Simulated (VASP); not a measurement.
Given:

```
CELL_PARAMETERS angstrom
      2.12000    -3.67195     0.00000
      2.12000     3.67195     0.00000
      0.00000     0.00000     6.86000
ATOMIC_POSITIONS crystal
  Cd 0.00000 0.00000 0.00000
  I  0.33333 0.66667 0.24900
  I  0.66667 0.33333 0.75100
```

Level of theory: PBE GGA, VASP's PBE PAW potentials (set 64) (plane waves; VASP). Settings: 520 eV cut-off, 6×6×3 Γ-centred mesh, Gaussian smearing of 0.050 eV, potentials Cd I.

**Question.** Give the stress tensor in GPa (positive for a compressed cell).

**Answer.** 
```
2.09  0.00  0.00
0.00  2.09  0.00
0.00  0.00  2.08
```
The pressure is its mean diagonal, 2.09 GPa.

The compound is CdI2 in the 1T layered structure. The cell was not relaxed at this level. The run is one of a series of settings (ENCUT = 520 against the base run), some of them coarse on purpose.
